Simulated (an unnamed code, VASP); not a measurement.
# Cross-check of WS2 between VASP and the unnamed code, part 2 of 2

Wanted: the spread between two codes on one cell, functional and k mesh. The cell is taken from a series of runs on this material, whose earlier steps may have relaxed, scaled, displaced or heated it; both programs get it as it stands.

VASP 6.6.1 and the unnamed code.

So far: The starting structure; VASP: single point, LDA; the unnamed code: single point, LDA; Differences.

### 5. VASP: single point, LDA, spin-orbit coupling

Level of this step: LDA, spin-orbit coupling, no spin polarisation; plane waves and PAW (W, S) (VASP).

With cell and atoms fixed, the geometry can't cause a difference; cores, projectors, grids and the points listed under the comparison can.

INCAR reads:

```
SYSTEM = WS2
PREC = Accurate
ENCUT = 520
EDIFF = 1E-06
NELM = 200
ISMEAR = 0
SIGMA = 0.01
LREAL = .FALSE.
ALGO = Normal
GGA = PW92
LNONCOLLINEAR = .TRUE.
MAGMOM = 0 0 0 0 0 0 0 0 0
NBANDS = 30
GGA_COMPAT = .FALSE.
LASPH = .TRUE.
LSORBIT = .TRUE.
LMAXMIX = 4
LORBIT = 11
LWAVE = .FALSE.
LCHARG = .FALSE.
ISIF = 2
LDIPOL = .TRUE.
IDIPOL = 3
DIPOL = 0.5 0.5 0.5
LVHAR = .TRUE.
EFERMI = MIDGAP
NELMDL = -8
KPAR = 2
```

POSCAR reads:

```
WS2
1.0
    3.1256831857      0.0000000000      0.0000000000
   -1.5628415929      2.7069210430      0.0000000000
    0.0000000000      0.0000000000     29.4000000000
W S
1 2
Direct
    0.3333333333      0.6666666667      0.5000000000
    0.6666666666      0.3333333334      0.5530747806
    0.6666666666      0.3333333334      0.4469252194
```

KPOINTS reads:

```
Automatic mesh
0
Gamma
9 9 1
0 0 0
```

The projector-augmented-wave data sets are W and S (LDA family, release 64).

Command:

```
$ mpirun -np 2 vasp_ncl
```

Numbers of over 12 decimals in the logs are rounded to 6 here.

The log of the run:

```text
[banner, memory and clock lines left out]
running    2 mpi-ranks, on    1 nodes
[...]
[... a notice as in an earlier step ...]

 LDA part: xc-table for (Slater(with rela. corr.)+PW92), standard interpolation
 POSCAR, INCAR and KPOINTS ok, starting setup
[...]
entering main loop
       N       E                     dE             d eps       ncg     rms          rms(c)
DAV:   1     0.145126895209E+03    0.14513E+03   -0.57778E+03  1164   0.861E+02
DAV:   2    -0.467799177020E+01   -0.14980E+03   -0.13777E+03  1820   0.173E+02
DAV:   3    -0.271416980465E+02   -0.22464E+02   -0.22297E+02  1562   0.784E+01
DAV:   4    -0.277325764320E+02   -0.59088E+00   -0.58811E+00  1574   0.159E+01
[...]
DAV:  26    -0.263954773850E+02   -0.11438E-05   -0.17766E-08  1012   0.457E-04    0.350E-04
DAV:  27    -0.263954785147E+02   -0.11298E-05   -0.16526E-08   882   0.388E-04    0.197E-04
DAV:  28    -0.263954789934E+02   -0.47864E-06   -0.46776E-09   872   0.237E-04
   1 F= -.26395479E+02 E0= -.26395479E+02  d E =0.000000E+00  mag=     0.0000     0.0000     0.0000
```

Hardware: 2 MPI ranks of Intel Xeon 6975P-C (Granite Rapids), shared host.

OUTCAR, selected parts (step 5):

```text
  Total       -0.1517845     -0.1517845     -0.0899735      0.0000000      0.0000000     -0.0000000
  in kB       -0.9776202     -0.9776202     -0.5795049      0.0000000      0.0000000     -0.0000000
  external PRESSURE =      -0.8449151 kB  Pullay stress =       0.0000000 kB

 POSITION                                       TOTAL-FORCE (eV/Angst)
 -----------------------------------------------------------------------------------
     -0.00000      1.80461     14.70000        -0.000000     -0.000000      0.000000
      1.56284      0.90231     16.26040         0.000000      0.000000     -0.020078
      1.56284      0.90231     13.13960         0.000000      0.000000      0.020078
 -----------------------------------------------------------------------------------
    total drift:                                0.000000     -0.000000      0.000000

  FREE ENERGIE OF THE ION-ELECTRON SYSTEM (eV)
  ---------------------------------------------------
  free  energy   TOTEN  =       -26.3954789934 eV

  energy  without entropy=      -26.3954789934  energy(sigma->0) =      -26.39547899

 magnetization (x)
# of ion       s       p       d       tot
------------------------------------------
    1       -0.000  -0.000  -0.000  -0.000
    2       -0.000  -0.000   0.000  -0.000
    3        0.000   0.000   0.000   0.000
--------------------------------------------------
tot         -0.000  -0.000  -0.000  -0.000

 magnetization (y)
# of ion       s       p       d       tot
------------------------------------------
    1        0.000  -0.000   0.000  -0.000
    2        0.000   0.000   0.000   0.000
    3        0.000  -0.000   0.000  -0.000
--------------------------------------------------
tot          0.000  -0.000   0.000   0.000

 magnetization (z)
# of ion       s       p       d       tot
------------------------------------------
    1        0.000   0.000   0.000   0.000
    2        0.000  -0.000   0.000  -0.000
    3        0.000   0.000   0.000   0.000
--------------------------------------------------
tot          0.000  -0.000   0.000  -0.000

[... 1 part as in an earlier step ...]

[... 2 further parts left out ...]
[key lines of the parts left out:]
E-fermi :  -2.3872
```

### 6. The unnamed code: single point, LDA, spin-orbit coupling

The same cell, functional (in two slightly different forms) and mesh now go to the unnamed code, which takes its cutoff from its data sets.

The cell is taken from a series of runs on this material, whose earlier steps may have relaxed, scaled, displaced or heated it; both programs get it as it stands.

input.yaml reads:

```yaml
crystal:
  lattice:
    - [3.1256831857, 0.0, 0.0]
    - [-1.5628415929, 2.706921043, 0.0]
    - [0.0, 0.0, 29.4]
  atoms:
    - { symbol: W, position: [0.3333333333, 0.6666666667, 0.5] }
    - { symbol: S, position: [0.6666666667, 0.3333333333, 0.5530747806] }
    - { symbol: S, position: [0.6666666667, 0.3333333333, 0.4469252194] }
  periodic: [true, true, false]
kpoints:
  mp_grid: { grid: [9, 9, 1] }
  band_path:
    path: [[0.0, 0.0, 0.0], [0.5, 0.0, 0.0], [0.3333333333, 0.3333333333, 0.0]]
    npoints: 1
hamiltonian:
  xc: lda
  pseudopotentials: { kind: paw_fr, paw: { folder: soft_1 }, xc_functional: pbe }
scf:
  occupations: { method: fixed }
  n_extra_bands: 10
magnetization:
  noncollinear: true
  spin_orbit: true
output:
  eigenvalues: true
  forces: true
  stress: true
  write_density: true
  write_potential: true
  elf: true
  volumetric_format: npy
```

Command:

```
$ dft run input.yaml --threads 2 --pin off --max-ram 92160MiB --backend cuda --events-out ev --progress --plain --runs-dir out --devices 1 --max-vram 13GiB
```

The log of the run:

```text
[...]
GPUs: using 1 of 1 available (devices: 1).
[...]
non-collinear run that drives no moment, with spin-orbit: no starting moment large enough to seed its density (crystal.atoms[].spin), no starting occupations that ask for one, no magnetisation constraint and no magnetic field, so the semilocal B_xc is pinned to zero
[...]
k-point 1: bands = [... 22 lower, -7.2645, -7.2645, -6.1608, -6.1608, -3.2856, -3.2856, -3.0078, -3.0078, ... 6 higher]
  k-point 2: bands = [... 22 lower, -7.4645, -7.4645, -6.6696, -6.6696, -3.6930, -3.6930, -3.1714, -3.1714, ... 6 higher]
  k-point 11: bands = [... 22 lower, -8.3632, -8.2936, -6.1446, -5.7275, -3.9997, -3.9613, -2.6588, -2.6116, ... 6 higher]
[key lines of the parts left out:]
SCF converged after 10 iterations
Magnetization: |M| = 0.0000 μB,  M = (+0.0000, +0.0000, +0.0000) μB
Free energy (F): -11896.067912 eV
Fermi energy:    -5.727494 eV
P = ½ c Tr σ = -0.0368 N/m
```

Run time: 7.3 s. Hardware: 1 × NVIDIA H100 80GB HBM3 (shared by up to 6 runs) with 2 threads of AMD EPYC 7R13 (Zen 3), shared host; peak memory 1 GiB.

### 7. Side by side

What differs besides the data sets and the points named for the pairs above, as far as they apply: spin-orbit coupling enters by fully relativistic files in the unnamed code and inside the spheres in VASP; fixed occupations in the unnamed code, narrow Gaussian smearing in VASP; the data sets hold 26 valence electrons in the unnamed code (on its PAW fully relativistic soft_1 files) and 18 in VASP. Total energies have different zeros and are not compared.

The two programs side by side:

| quantity | unnamed code | VASP | difference |
| --- | --- | --- | --- |
| gap on the k mesh (eV) | 1.728 | 1.730 | -0.002 |

The largest component of a force difference here is 24 meV/Å. A gap on the mesh is an upper bound, since the band edges may lie between its points. Where the cell holds vacuum, a pressure given here is an average over it and none of the material.

### 8. What came out

| Property | Result |
| --- | --- |
| difference in gap on the k mesh (single point, LDA) | -0.0074 eV |
| r.m.s. force difference (single point, LDA) | 9.8 meV/Å |
| difference in gap on the k mesh (single point, LDA, spin-orbit coupling) | -0.0018 eV |
| r.m.s. force difference (single point, LDA, spin-orbit coupling) | 11 meV/Å |

The r.m.s. force difference is 11 meV/Å (single point, LDA, spin-orbit coupling), at about the 12 meV/Å picked in this series as the mark of a large difference. The data sets hold unlike numbers of valence electrons (26 in the unnamed code and 18 in VASP), so part of the differences may come from the potentials. Such differences can come from data sets, numerical settings and the points named under the comparisons, not from the functional's error against experiment.

[Lines on the potential files, build, host, timing and source positions are cut from VASP's logs without a mark.]

[Logs are printed without paths, hosts, clocks, repeated set-up lines and the standing remarks that a program may print on its own settings, such as how far it seeks lower states.]

[Hosts, paths, dates, database ids (printed as entryN), source tags and the programs' standing remarks are cut or masked in the printed files.]

[VASP runs that did not converge can be left out without a line of their own.]
